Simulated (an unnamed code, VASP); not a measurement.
# Cross-check of Al2Si2O7 (aluminosilicate glass) between VASP and the unnamed code

One calculation is typed for both programs; each brings its own data sets. How far apart do they land? Of the first pair: The structure shown is the start of the unnamed-code relaxation below; VASP solves that cell, so the two are compared at the walk's first step.

Method: plane waves, with VASP 6.6.1 beside it; PBE, in the unnamed code.

## Step 1: Starting point

The cell holds 33 atoms: 6 Si, 6 Al and 21 O. Its edges and angles: a = 7.497 Å, b = 7.497 Å, c = 7.497 Å, α = 90.0°, β = 90.0°, γ = 90.0°. As first built, before any earlier steps moved the atoms or strained the cell (in the runner's words): kind aluminosilicate glass; units_of_the_quenched_model {'SiO2': 6, 'Al2O3': 3}; melt_K 3000; rate_K_ps 100; atoms 33.

## Step 2: unnamed code: relaxation, PBE

The unnamed code runs on its PAW soft_1 files.

The two programs are compared at the cell with which this relaxation starts, whose forces are those of its first step.

File input.yaml:

```yaml
crystal:
  lattice:
    - [7.4969989392, 0.0, 0.0]
    - [0.0, 7.4969989392, 0.0]
    - [0.0, 0.0, 7.4969989392]
  atoms:
    - { symbol: Si, position: [0.995887, 0.505476, 0.159275] }
    - { symbol: Si, position: [0.702484, 0.482823, 0.423501] }
    - { symbol: Si, position: [0.526078, 0.82714, 0.522691] }
    - { symbol: Si, position: [0.900917, 0.92327, 0.225094] }
    - { symbol: Si, position: [0.303484, 0.703519, 0.831308] }
    - { symbol: Si, position: [0.654677, 0.153491, 0.691978] }
    - { symbol: Al, position: [0.339087, 0.304597, 0.32481] }
    - { symbol: Al, position: [0.324023, 0.287083, 0.78127] }
    - { symbol: Al, position: [0.021939, 0.971206, 0.658971] }
    - { symbol: Al, position: [0.972797, 0.183595, 0.939417] }
    - { symbol: Al, position: [0.499318, 0.010214, 0.06115] }
    - { symbol: Al, position: [0.359516, 0.643561, 0.213228] }
    - { symbol: O, position: [0.396397, 0.143453, 0.200495] }
    - { symbol: O, position: [0.939198, 0.399715, 0.991037] }
    - { symbol: O, position: [0.695427, 0.934841, 0.156406] }
    - { symbol: O, position: [0.370026, 0.781895, 0.394092] }
    - { symbol: O, position: [0.376976, 0.783084, 0.028031] }
    - { symbol: O, position: [0.582969, 0.022902, 0.550249] }
    - { symbol: O, position: [0.526872, 0.47908, 0.284634] }
    - { symbol: O, position: [0.145646, 0.13866, 0.791142] }
    - { symbol: O, position: [0.688753, 0.352381, 0.604134] }
    - { symbol: O, position: [0.686001, 0.692605, 0.469214] }
    - { symbol: O, position: [0.874537, 0.432382, 0.322378] }
    - { symbol: O, position: [0.506775, 0.163043, 0.854312] }
    - { symbol: O, position: [0.967559, 0.722089, 0.173162] }
    - { symbol: O, position: [0.195484, 0.47891, 0.218343] }
    - { symbol: O, position: [0.330456, 0.326781, 0.546259] }
    - { symbol: O, position: [0.296042, 0.495535, 0.866975] }
    - { symbol: O, position: [0.116635, 0.787002, 0.757077] }
    - { symbol: O, position: [0.9541, 0.958744, 0.438026] }
    - { symbol: O, position: [0.459372, 0.766411, 0.71394] }
    - { symbol: O, position: [0.827621, 0.069806, 0.774891] }
    - { symbol: O, position: [0.993423, 0.065523, 0.113314] }
  symmetry: { detect: false }
kpoints:
  mp_grid: { grid: [2, 2, 2] }
scf:
  occupations: { method: fermi_dirac, width: 0.05 }
hamiltonian:
  xc: pbe
  pseudopotentials: { kind: paw, paw: { folder: soft_1 } }
output:
  forces: true
  stress: true
relax:
  f_tol: 0.04
  max_steps: 100
  escape_saddle: false
  cell: { stress_tol: 0.4, fix: [] }
```

Run with:

```
dft run input.yaml --threads 8 --pin off --max-ram 16384MiB --backend cpu --events-out ev --progress --plain --runs-dir out
```

Numbers of over 12 decimals in the logs are rounded to 6 here.

The program printed:

```text
Engine: dft, aarch64-unknown-linux-gnu
Pseudopotentials: kind: paw
Pseudopotential: Si, paw, valence charge 4, recommended cutoff 420 eV (normal), soft_1/Si.paw
Pseudopotential: Al, paw, valence charge 3, recommended cutoff 420 eV (normal), soft_1/Al.paw
Pseudopotential: O, paw, valence charge 6, recommended cutoff 420 eV (normal), soft_1/O.paw
Functional definition: PBE
  parameter kappa = 0.804
  parameter beta = 0.066725
  exchange = pbe_x(kappa = kappa, mu = beta*pi^2/3)
  correlation = pbe_c(beta = beta)
Crystal: 33 atoms, lattice volume = 421.369 Å³
Basis set: ecut = 420 eV, 8217 PW (Γ), exchange–correlation on 108×108×108 points (8 copies of the dense FFT grid, shifted against one another)
Bands: 117, of which v1, the nominal top of the filled ones, is band 84 counted from 1 (83 counted from 0)
Symmetry: 1 space group operations
k-points: 8
Non-local potential: Si, projectors of the file, l = 0: 2, l = 1: 2, l = 2: 1
Non-local potential: Al, projectors of the file, l = 0: 2, l = 1: 2, l = 2: 1
Non-local potential: O, projectors of the file, l = 0: 2, l = 1: 2, l = 2: 1
PAW form: soft (Blöchl's): semilocal exchange-correlation on the pseudo side does not see the compensation charge
PAW one-centre angular grid: Si, 110 points (default); XC on 64 Gauss nodes
PAW one-centre angular grid: Al, 110 points (default); XC on 64 Gauss nodes
PAW one-centre angular grid: O, 110 points (default); XC on 64 Gauss nodes
Initial density: superposition of atomic densities (chi_scale 0.1, normalization cell, long waves kept (reshape's long-wave potential 0.09 eV rms))
Initial wavefunctions: pseudopotential atomic-orbital guess
Functional: x = pbe(κ = 0.804, μ = 0.219515), c = pbe(β = 0.066725)
SCF iter   1: F=—  HF=-19013.132341 eV  |F-HF|=—  |Δ(HF+E_count)|=         —  Δρ=1.37e-1  dr2=7.54e1  ethr=3.10e-3  ⟨swp⟩=6.0  Hψ=4197  notcnv=0  defer=55
preconditioner: auto → Resta (q_TF=auto, 2.341 Å⁻¹)  ε∞=2.8  [insulator: Δε(μ)=6.067 eV  Ē_g=17.647 eV  σ=0.050 eV  W_gap=1.00  n_scr=80 (ndim 8)  ℏωp=23.4 eV  f_vac=0.061  D(μ)=0.00/eV (n_scr^D=0)  ε∞_Penn≈2.8]
SCF iter   2: F=—  HF=-18992.035255 eV  |F-HF|=—  |Δ(HF+E_count)|=    2.11e1  Δρ=4.62e-2  dr2=4.37e0  ethr=3.10e-3  ⟨swp⟩=3.2  Hψ=2301  notcnv=0  defer=219
SCF iter   3: F=—  HF=-18991.439355 eV  |F-HF|=—  |Δ(HF+E_count)|=   5.96e-1  Δρ=2.25e-2  dr2=1.44e0  ethr=2.60e-3  ⟨swp⟩=2.0  Hψ=1125  notcnv=0  defer=219
SCF iter   4: F=—  HF=-18991.413668 eV  |F-HF|=—  |Δ(HF+E_count)|=   2.57e-2  Δρ=7.17e-3  dr2=1.61e-1  ethr=8.57e-4  ⟨swp⟩=3.1  Hψ=1297  notcnv=0  defer=219
SCF iter   5: F=—  HF=-18991.388573 eV  |F-HF|=—  |Δ(HF+E_count)|=   2.51e-2  Δρ=1.66e-3  dr2=1.03e-2  ethr=9.57e-5  ⟨swp⟩=2.0  Hψ=1636  notcnv=0  defer=220
SCF iter   6: F=—  HF=-18991.401664 eV  |F-HF|=—  |Δ(HF+E_count)|=   1.31e-2  Δρ=9.27e-4  dr2=2.82e-3  ethr=6.12e-6  ⟨swp⟩=2.0  Hψ=1272  notcnv=0  defer=220
SCF iter   7: F=—  HF=-18991.401699 eV  |F-HF|=—  |Δ(HF+E_count)|=   3.52e-5  Δρ=2.26e-4  dr2=2.29e-4  ethr=1.68e-6  ⟨swp⟩=2.0  Hψ=1228  notcnv=0  defer=220
SCF iter   8: F=—  HF=-18991.401847 eV  |F-HF|=—  |Δ(HF+E_count)|=   1.48e-4  Δρ=7.90e-5  dr2=2.51e-5  ethr=1.36e-7  ⟨swp⟩=2.0  Hψ=1244  notcnv=0  defer=220
SCF iter   9: F=—  HF=-18991.402483 eV  |F-HF|=—  |Δ(HF+E_count)|=   6.36e-4  Δρ=5.31e-5  dr2=8.87e-6  ethr=1.49e-8  ⟨swp⟩=2.0  Hψ=1470  notcnv=0  defer=220
SCF iter  10: F=—  HF=-18991.402483 eV  |F-HF|=—  |Δ(HF+E_count)|=   2.46e-7  Δρ=9.37e-6  dr2=3.74e-7  ethr=5.28e-9  ⟨swp⟩=2.0  Hψ=1288  notcnv=0  defer=220
SCF iter  11: F=-18991.402483 eV  HF=-18991.402483 eV  |F-HF|=9.36e-9  |Δ(HF+E_count)|=   3.88e-7  Δρ=4.90e-6  dr2=8.66e-8  ethr=5.95e-11  ⟨swp⟩=5.0  Hψ=3353  notcnv=0
SCF 1 converged in 11 iterations: F = -18991.402483 eV  dr2 = 8.66e-8
  greatest PAW one-centre occupation: 0.871 electrons in one spin orbital (limit 2), on the O atom at site 32 (counted from 0), in its partial waves of l = 0
relax step   1: F+E_penalty+E_count = -18991.40248333 eV  Δ(F+E_penalty+E_count) = +0.000e0 eV  max|allowed force component| = 3.214e0 eV/Å  Δτ_max = 0.0000 Å  P = +11.758 GPa  Ω = 421.369 Å³  (11 SCF iters, dr2 threshold 1.00e-7 eV, accepted)
[...]
relax step  10: F+E_penalty+E_count = -18995.42696092 eV  Δ(F+E_penalty+E_count) = +1.600e-4 eV  max|allowed force component| = 7.888e-3 eV/Å  Δτ_max = 0.0063 Å  P = -0.004 GPa  Ω = 446.662 Å³  energy of the carried Pulay correction = -5.694e-3 eV  (6 SCF iters, dr2 threshold 1.01e-7 eV, accepted)
[...]
relax step  11: F+E_penalty+E_count = -18995.43303492 eV  Δ(F+E_penalty+E_count) = -6.074e-3 eV  max|allowed force component| = 7.910e-3 eV/Å  Δτ_max = 0.0000 Å  P = +0.004 GPa  Ω = 446.662 Å³  stress off target by 4.53e-2 GPa  SCF on the basis re-selected at this cell (its energy is not comparable with the rows above)  (4 SCF iters)
basis re-selected at this cell: Δ(F+E_penalty+E_count) = -6.074e-3 eV, ΔP = +0.007 GPa vs the last step (what re-selecting the basis moved, of the pressure what is left beyond the Pulay correction that the steps carried, after the strain that the cell walked since its last selection, with what the two solves' SCF thresholds leave and, on support functions, any second-order correction that the steps lacked; it is no m [...]
SCF converged after 4 iterations
Free energy (F): -18995.433035 eV
Harris-Foulkes:  -18995.433035 eV  (|F-HF|=1.86e-9)
Internal energy: -18995.433035 eV  (E = F + TS)
E sigma→0 (E₀):  -18995.433035 eV
Fermi energy:    4.751032 eV
--- Per-component energies (eV) ---
  E_band       = -732.015213
  E_kinetic    = 4010.625063
  E_local      = -10979.846067  (includes V_loc(G=0)·N_el)
  E_nonlocal   = 1288.306320
  E_hartree    = 4155.303181
  E_xc         = -2082.290924
  E_vxc        = -2398.062567  (∫ρ·V_xc dr)
  E_paw        = -9321.631674  (= ΣΔE_a)
  E_vpaw       = -963.663995  (= ΣTr[D̂ρ^β])
  E_aug_tail   = 0.017005  (compensation charges beyond the density's cutoff)
  E_ewald      = -6065.915939
  E_smearing   = -0.000000  (= −TS)
  E_closure    = -0.000000  (closes the sum)
  Σ components = -18995.433035   (vs F -18995.433035, Δ=0.00e0)
--- Forces (eV/Å), atoms counted from 1 ---
  atom   1  Si    -0.00247820    -0.00746218    -0.00118229
  atom   2  Si    -0.00078878    -0.00106192     0.00118601
  atom   3  Si    -0.00079269    -0.00369622    -0.00064779
  atom   4  Si    -0.00105853     0.00041432    -0.00124850
  atom   5  Si    -0.00078780     0.00235942     0.00082435
  atom   6  Si     0.00053190    -0.00006857    -0.00324727
  atom   7  Al     0.00047612     0.00496425     0.00279026
  atom   8  Al    -0.00429858    -0.00082952    -0.00266960
  atom   9  Al    -0.00159677     0.00791013     0.00413742
  atom  10  Al     0.00164159    -0.00047608    -0.00258281
  atom  11  Al     0.00443778     0.00347271     0.00492205
  atom  12  Al    -0.00023688    -0.00305122     0.00305569
  atom  13  O      0.00029117    -0.00179050    -0.00013252
  atom  14  O      0.00062131     0.00076505     0.00131511
  atom  15  O      0.00089884     0.00197944    -0.00160551
  atom  16  O      0.00269326    -0.00241449    -0.00289362
  atom  17  O      0.00058510    -0.00483232    -0.00245682
  atom  18  O      0.00029679    -0.00225740    -0.00036003
  atom  19  O     -0.00068687     0.00274315    -0.00077863
  atom  20  O      0.00312467     0.00031678    -0.00005977
  atom  21  O     -0.00078454     0.00179906    -0.00055365
  atom  22  O     -0.00197001     0.00030794    -0.00000929
  atom  23  O      0.00047603     0.00189343     0.00221916
  atom  24  O     -0.00144310     0.00122439     0.00127514
  atom  25  O     -0.00040208     0.00339429     0.00050335
  atom  26  O     -0.00003696    -0.00023197    -0.00079077
  atom  27  O     -0.00028945     0.00020997    -0.00075336
  atom  28  O      0.00147798    -0.00182492     0.00081448
  atom  29  O      0.00271726     0.00016077    -0.00088641
  atom  30  O     -0.00015064    -0.00089321     0.00151658
  atom  31  O      0.00116176    -0.00099084    -0.00181298
  atom  32  O     -0.00350439    -0.00058535     0.00006380
  atom  33  O     -0.00011994    -0.00144428     0.00004607
  max |Σ_I F_I| component: 5.36e-6 eV/Å
--- Stress (GPa, compression-positive) ---
        0.025908       0.009149      -0.028426
        0.009145      -0.012953      -0.003190
       -0.028441      -0.003192      -0.001436
  P = ⅓ Tr σ = 0.0038 GPa (0.038 kbar)
--- Relaxed structure (9 steps of the walk, 9 accepted, 2 SCFs on fresh bases) ---
  F+E_penalty+E_count = -18995.43303492 eV   max|allowed force component| = 7.910e-3 eV/Å   (the final SCF, on the basis selected at the relaxed cell)
  cell:  # Å, volume = 446.6616 Å³
    - [7.851542, 0.126331, -0.463842]
    - [0.126331, 7.510461, 0.090045]
    - [-0.463842, 0.090045, 7.605273]
  atoms:
    - { symbol: Si, position: [0.974000, 0.519910, 0.177742] }
    - { symbol: Si, position: [0.694173, 0.474378, 0.428529] }
    - { symbol: Si, position: [0.531294, 0.808011, 0.535758] }
    - { symbol: Si, position: [0.898611, 0.937068, 0.237594] }
    - { symbol: Si, position: [0.318708, 0.702083, 0.827867] }
    - { symbol: Si, position: [0.653880, 0.143844, 0.685701] }
    - { symbol: Al, position: [0.338601, 0.293209, 0.308452] }
    - { symbol: Al, position: [0.316034, 0.283701, 0.750311] }
    - { symbol: Al, position: [0.023868, 0.984480, 0.665327] }
    - { symbol: Al, position: [0.984808, 0.201864, 0.946675] }
    - { symbol: Al, position: [0.497744, 0.00893465, 0.053060] }
    - { symbol: Al, position: [0.353227, 0.646365, 0.221121] }
    - { symbol: O, position: [0.362811, 0.152855, 0.141800] }
    - { symbol: O, position: [0.926176, 0.420941, 0.993171] }
    - { symbol: O, position: [0.695188, 0.955053, 0.164648] }
    - { symbol: O, position: [0.366540, 0.789142, 0.393099] }
    - { symbol: O, position: [0.381077, 0.784448, 0.031670] }
    - { symbol: O, position: [0.596471, 0.010147, 0.529615] }
    - { symbol: O, position: [0.512623, 0.463280, 0.289831] }
    - { symbol: O, position: [0.133947, 0.163844, 0.788732] }
    - { symbol: O, position: [0.688679, 0.336868, 0.596820] }
    - { symbol: O, position: [0.693361, 0.675765, 0.501391] }
    - { symbol: O, position: [0.864114, 0.436729, 0.331084] }
    - { symbol: O, position: [0.515859, 0.146498, 0.837859] }
    - { symbol: O, position: [0.959392, 0.734437, 0.177513] }
    - { symbol: O, position: [0.188513, 0.484143, 0.229700] }
    - { symbol: O, position: [0.325669, 0.269441, 0.528286] }
    - { symbol: O, position: [0.317585, 0.489191, 0.852329] }
    - { symbol: O, position: [0.139210, 0.793827, 0.747546] }
    - { symbol: O, position: [0.945007, 0.967573, 0.447769] }
    - { symbol: O, position: [0.483984, 0.765868, 0.734061] }
    - { symbol: O, position: [0.840711, 0.070227, 0.787654] }
    - { symbol: O, position: [1.008612, 0.076695, 0.138088] }
```

It took 42 s on 8 threads of Arm Neoverse V1, shared host; peak memory 2 GiB.

## Step 3: VASP: single point, PBE, start cell, pair 1

The same cell, functional, mesh and smearing now go to VASP, with its own data sets.

Lines of VASP's logs that name or quote its potential files are left out.

File INCAR:

```
SYSTEM = Al2Si2O7
PREC = Accurate
ENCUT = 520
EDIFF = 1E-06
NELM = 120
ISMEAR = -1
SIGMA = 0.05
LREAL = Auto
ALGO = Normal
GGA = PE
NBANDS = 108
LORBIT = 11
LWAVE = .FALSE.
LCHARG = .FALSE.
ISIF = 2
LASPH = .TRUE.
GGA_COMPAT = .FALSE.
EFERMI = MIDGAP
KPAR = 4
```

File POSCAR:

```
Al2Si2O7
1.0
    7.4969990000      0.0000000000      0.0000000000
    0.0000000000      7.4969990000      0.0000000000
    0.0000000000      0.0000000000      7.4969990000
Si Al O
6 6 21
Direct
    0.9958870209      0.5054759911      0.1592750646
    0.7024840206      0.4828230603      0.4235010569
    0.5260779680      0.8271400330      0.5226910128
    0.9009170203      0.9232699644      0.2250939343
    0.3034839674      0.7035189681      0.8313079674
    0.6546770248      0.1534910169      0.6919779501
    0.3390870134      0.3045969461      0.3248099673
    0.3240229857      0.2870830048      0.7812699455
    0.0219390452      0.9712059452      0.6589710096
    0.9727969818      0.1835950625      0.9394169587
    0.4993180605      0.0102139536      0.0611499348
    0.3595159877      0.6435609769      0.2132279863
    0.3963970117      0.1434530003      0.2004950247
    0.9391979377      0.3997150060      0.9910369469
    0.6954269302      0.9348409944      0.1564060499
    0.3700260598      0.7818949956      0.3940919560
    0.3769760407      0.7830840047      0.0280309495
    0.5829689987      0.0229019638      0.5502489730
    0.5268720191      0.4790799625      0.2846340249
    0.1456460112      0.1386600158      0.7911420290
    0.6887530597      0.3523809994      0.6041340008
    0.6860010252      0.6926050010      0.4692140148
    0.8745369981      0.4323819438      0.3223780609
    0.5067750443      0.1630429723      0.8543119720
    0.9675590193      0.7220889319      0.1731619545
    0.1954839530      0.4789100279      0.2183429663
    0.3304559598      0.3267810226      0.5462589764
    0.2960420563      0.4955349467      0.8669750389
    0.1166349362      0.7870019724      0.7570769317
    0.9541000339      0.9587440254      0.4380259354
    0.4593719434      0.7664109332      0.7139399378
    0.8276210254      0.0698060651      0.7748909930
    0.9934229683      0.0655230179      0.1133140074
```

File KPOINTS:

```
Automatic mesh
0
Gamma
2 2 2
0 0 0
```

The projector-augmented-wave data sets are Si, Al and O (PBE family, release 64).

Run with:

```
mpirun -np 4 vasp_std
```

The program printed:

```text
[banner, memory and clock lines left out]
running    4 mpi-ranks, on    1 nodes
[...]
LDA part: xc-table for (Slater+PW92), standard interpolation
 POSCAR, INCAR and KPOINTS ok, starting setup
[...]
entering main loop
       N       E                     dE             d eps       ncg     rms          rms(c)
DAV:   1     0.108479015076E+04    0.10848E+04   -0.87233E+04  1728   0.143E+03
DAV:   2    -0.194617468417E+03   -0.12794E+04   -0.12492E+04  2108   0.332E+02
DAV:   3    -0.285032022441E+03   -0.90415E+02   -0.89993E+02  2024   0.952E+01
DAV:   4    -0.286419064744E+03   -0.13870E+01   -0.13830E+01  2120   0.126E+01
[...]
DAV:  14    -0.246823358143E+03   -0.26054E-05   -0.18733E-04  1992   0.563E-02    0.219E-02
DAV:  15    -0.246823354084E+03    0.40583E-05   -0.44485E-05  1952   0.327E-02    0.118E-02
DAV:  16    -0.246823353487E+03    0.59729E-06   -0.98305E-06  2056   0.132E-02
   1 F= -.24682335E+03 E0= -.24682335E+03  d E =-.226597E-17
```

Parts of OUTCAR (step 3):

```text
  Total       37.0549015     27.4648250     28.9393585      3.7341451      3.6021345    -13.1317318
  in kB      140.8944504    104.4299477    110.0365899     14.1984001     13.6964540    -49.9309959
  external PRESSURE =     118.4536627 kB  Pullay stress =       0.0000000 kB

 POSITION                                       TOTAL-FORCE (eV/Angst)
 -----------------------------------------------------------------------------------
      7.46616      3.78955      1.19409        -2.851604      2.714385      1.283254
      5.26652      3.61972      3.17499        -2.951042      0.506812      1.282148
      3.94401      6.20107      3.91861         0.027635     -3.014977     -0.580699
      6.75417      6.92175      1.68753        -1.353430     -2.280998      3.015166
      2.27522      5.27428      6.23232        -2.937558      0.081530      0.344935
      4.90811      1.15072      5.18776        -0.486857      3.239400     -1.083932
      2.54214      2.28356      2.43510         0.065200      2.751657      1.945891
      2.42920      2.15226      5.85718        -1.516934      1.259459     -3.202596
      0.16448      7.28113      4.94031         0.553807     -0.413419     -1.037660
      7.29306      1.37641      7.04281        -0.354300      1.335250     -2.535992
      3.74339      0.07657      0.45844         0.677834     -1.544115     -0.102759
      2.69529      4.82478      1.59857         1.509728      0.500277      1.147720
      2.97179      1.07547      1.50311        -0.584006     -1.715525     -1.551390
      7.04117      2.99666      7.42980        -0.731426      0.200660     -1.929879
[...]
-----------------------------------------------------------------------------------
    total drift:                                0.002032     -0.006168     -0.009849

  FREE ENERGIE OF THE ION-ELECTRON SYSTEM (eV)
  ---------------------------------------------------
  free  energy   TOTEN  =      -246.8233534871 eV

  energy  without entropy=     -246.8233534871  energy(sigma->0) =     -246.82335349

[... 3 further parts left out ...]
[key lines of the parts left out:]
E-fermi :   4.1894
```

The run ends at a pressure of 11.85 GPa, with forces up to 4.1 eV/Å.

## Step 4: Side by side

Known differences besides the potentials themselves: the cutoff is 420 eV in the unnamed code and 520 eV in VASP (PREC = Accurate, projectors in real space). Total energies have different zeros and are not compared.

Forces on 8 of the 33 atoms, those with the largest forces and the largest differences (eV/Å; atoms numbered as in POSCAR):

```csv
atom,"unnamed code x, y, z","VASP x, y, z"
Si1,"-2.853, 2.693, 1.256","-2.852, 2.714, 1.283"
Si2,"-2.969, 0.540, 1.251","-2.951, 0.507, 1.282"
Si3,"-0.012, -3.073, -0.612","0.028, -3.015, -0.581"
Si4,"-1.374, -2.255, 2.989","-1.353, -2.281, 3.015"
Si6,"-0.477, 3.210, -1.063","-0.487, 3.239, -1.084"
Al7,"0.100, 2.687, 1.970","0.065, 2.752, 1.946"
Al8,"-1.507, 1.261, -3.214","-1.517, 1.259, -3.203"
O16,"-1.948, 0.710, -1.511","-1.982, 0.692, -1.550"
```

The forces differ by 21 meV/Å r.m.s., which is 1.5 % of the r.m.s. force of 1.386 eV/Å (both taken over all components).

## Step 5: unnamed code: relaxation, PBE

This run makes the geometry at which the two programs are then compared. The cell compared in this pair holds 446.66 Å³, against 421.37 Å³ for the pair before.

The structure compared here is the end of the unnamed-code relaxation.

This is the run of step 2 again, met here at its other cell.

[end of part 1 of 2]

[Lines on the potential files, build, host, timing and source positions are cut from VASP's logs without a mark.]

[Logs are printed without paths, hosts, clocks, repeated set-up lines and the standing remarks that a program may print on its own settings, such as how far it seeks lower states.]

[Hosts, paths, dates, database ids (printed as entryN), source tags and the programs' standing remarks are cut or masked in the printed files.]

[VASP runs that did not converge can be left out without a line of their own.]
